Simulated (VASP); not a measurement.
These are PBE GGA, VASP's PBE PAW potentials (set 64) (plane waves; VASP) values and carry that method's errors.

A VASP calculation is set up with these files.

File POSCAR:
```
TiN(100) slab
32.0289090
  0.0938089175   0.0000000000   0.0000000000
  0.0000000000   0.0938089175   0.0000000000
  0.0000000000   0.0000000000   1.0000000008
Ti N
8 8
Cartesian
  0.0000000000   0.0469044587   0.2711783234
  0.0469044587   0.0000000000   0.3341165049
  0.0000000000   0.0469044587   0.4001702251
  0.0469044587   0.0938089175   0.4675418628
  0.0938089175   0.0469044587   0.5324581380
  0.0469044587   0.0000000000   0.5998297757
  0.0000000000   0.0469044587   0.6658834959
  0.0469044587   0.0000000000   0.7288216774
  0.0000000000   0.0469044587   0.3336753200
  0.0469044587   0.0938089175   0.2655969702
  0.0000000000   0.0469044587   0.4662146053
  0.0469044587   0.0938089175   0.4005520192
  0.0000000000   0.0469044587   0.5994479816
  0.0469044587   0.0938089175   0.5337853955
  0.0000000000   0.0469044587   0.7344030306
  0.0469044587   0.0938089175   0.6663246808
```

### INCAR
```
# general
SYSTEM =TiN(100) slab
PREC   =Normal
ENCUT  =450   # plane-wave cut-off (eV)
LREAL  =.FALSE.   # projection in real space or not
LASPH  =.TRUE.   # aspherical one-centre terms

# electronic loop
EDIFF  =1E-6   # SCF stop (eV)
NELM   =100   # most electronic steps
NELMIN =4
ALGO   =Normal   # blocked Davidson
LMAXMIX=4   # l cut-off of mixed one-centre charges

# smearing
ISMEAR =1
SIGMA  =0.1   # width (eV)

# functional
GGA    =PE   # PBE

# output
LWAVE  =.FALSE.
LCHARG =.FALSE.
LORBIT =11
LVHAR  =.TRUE.

# other
LDIPOL =.TRUE.
IDIPOL =3
DIPOL  =0.5 0.5 0.5
```

### KPOINTS
```
Automatic mesh
0
Gamma
9 9 1
0 0 0
```

POTCAR, in this order: Ti_sv N (PBE.64 set). Program: vasp_std. Read from the step before: WAVECAR.

The run wrote:

File OSZICAR:
```
       N       E                     dE             d eps       ncg     rms          rms(c)
DAV:   1    -0.155737385930E+03   -0.15574E+03   -0.71200E-03  3772   0.485E-01    0.194E-01
DAV:   2    -0.155777043509E+03   -0.39658E-01   -0.34330E-01  3612   0.358E+00    0.118E+00
DAV:   3    -0.155735788641E+03    0.41255E-01   -0.23175E-01  3683   0.244E+00    0.669E-02
DAV:   4    -0.155736213417E+03   -0.42478E-03   -0.22383E-03  3122   0.191E-01    0.211E-02
DAV:   5    -0.155736237037E+03   -0.23620E-04   -0.12758E-04  3428   0.524E-02    0.681E-03
DAV:   6    -0.155736239173E+03   -0.21358E-05   -0.11079E-05  3036   0.149E-02    0.305E-03
DAV:   7    -0.155736239461E+03   -0.28872E-06   -0.15119E-06  1932   0.864E-03
   1 F= -.15573624E+03 E0= -.15573674E+03  d E =0.150823E-02
```

**OUTCAR**
```
------------------------ aborting loop because EDIFF is reached ----------------------------------------
  FORCE on cell =-STRESS in cart. coord.  units (eV):
  Direction    XX          YY          ZZ          XY          YZ          ZX
  --------------------------------------------------------------------------------------
  Total       -5.7923233     -5.7923233     -2.4034278      0.0000000      0.0000000      0.0000000
  in kB      -32.0958360    -32.0958360    -13.3176310      0.0000000      0.0000000      0.0000000
  external PRESSURE =     -25.8364343 kB  Pullay stress =       0.0000000 kB
  volume of cell :      289.14
      direct lattice vectors                 reciprocal lattice vectors
     3.004597281  0.000000000  0.000000000     0.332823306  0.000000000  0.000000000
     0.000000000  3.004597281  0.000000000     0.000000000  0.332823306  0.000000000
     0.000000000  0.000000000 32.028909025     0.000000000  0.000000000  0.031221794
 POSITION                                       TOTAL-FORCE (eV/Angst)
 -----------------------------------------------------------------------------------
      0.00000      1.50230      8.68555         0.000000      0.000000      0.031331
      1.50230      0.00000     10.70139        -0.000000      0.000000      0.017531
      0.00000      1.50230     12.81702        -0.000000      0.000000      0.004586
      1.50230      0.00000     14.97486        -0.000000      0.000000     -0.010131
      0.00000      1.50230     17.05405        -0.000000      0.000000      0.010131
      1.50230      0.00000     19.21189         0.000000      0.000000     -0.004586
      0.00000      1.50230     21.32752        -0.000000      0.000000     -0.017531
      1.50230      0.00000     23.34336        -0.000000     -0.000000     -0.031331
      0.00000      1.50230     10.68726         0.000000      0.000000      0.008517
      1.50230      0.00000      8.50678        -0.000000      0.000000      0.027752
      0.00000      1.50230     14.93235        -0.000000      0.000000     -0.014586
      1.50230      0.00000     12.82924        -0.000000     -0.000000      0.000409
      0.00000      1.50230     19.19966        -0.000000      0.000000     -0.000409
      1.50230      0.00000     17.09656         0.000000     -0.000000      0.014586
      0.00000      1.50230     23.52213        -0.000000      0.000000     -0.027752
      1.50230      0.00000     21.34165        -0.000000      0.000000     -0.008517
 -----------------------------------------------------------------------------------
    total drift:                                0.000000      0.000000      0.000000
  FREE ENERGIE OF THE ION-ELECTRON SYSTEM (eV)
  ---------------------------------------------------
  free  energy   TOTEN  =      -155.7362394613 eV

  energy  without entropy=     -155.7377476887  energy(sigma->0) =     -155.73674220

 total charge

# of ion       s       p       d       tot
------------------------------------------
    1        2.183   6.197   1.940  10.320
    2        2.179   6.221   1.991  10.392
    3        2.182   6.225   1.954  10.361
    4        2.180   6.223   1.969  10.372
    5        2.180   6.223   1.969  10.372
    6        2.182   6.225   1.954  10.361
    7        2.179   6.221   1.991  10.392
    8        2.183   6.197   1.940  10.320
    9        1.255   2.499   0.000   3.754
   10        1.255   2.414   0.000   3.670
   11        1.252   2.490   0.000   3.742
   12        1.251   2.489   0.000   3.739
   13        1.251   2.489   0.000   3.739
   14        1.252   2.490   0.000   3.742
   15        1.255   2.414   0.000   3.670
   16        1.255   2.499   0.000   3.754
--------------------------------------------------
tot         27.474  69.517  15.708 112.698
```
(Selected blocks of OUTCAR.)

At this cut-off the stress carries a Pulay error, which pulls relaxed volumes low.

The cell is a thin slab with vacuum, built from TiN (rock salt): (100) face.
